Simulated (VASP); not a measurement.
Method: PBEsol GGA, VASP's PBE PAW potentials (set 64) (plane waves; VASP).

Gaps are without spin-orbit coupling.

```json
{
  "volume_per_atom": "20.02 Å³/atom",
  "band gap (over mesh and band path)": "1.19 eV",
  "smallest direct gap (over mesh and band path)": "2.21 eV",
  "hill_bulk_modulus": "28.9 GPa",
  "hill_shear_modulus": "134 kbar"
}
```

**Question.** Which relaxed crystal gives these values?
(A) Mg3Sb2, P-3m1 (164)
(B) PbO, P4/nmm (129)
(C) ZnCdSeS, P3m1 (156)
(D) InSe, P6_3/mmc (194)

**Answer.** B, PbO, P4/nmm (129)
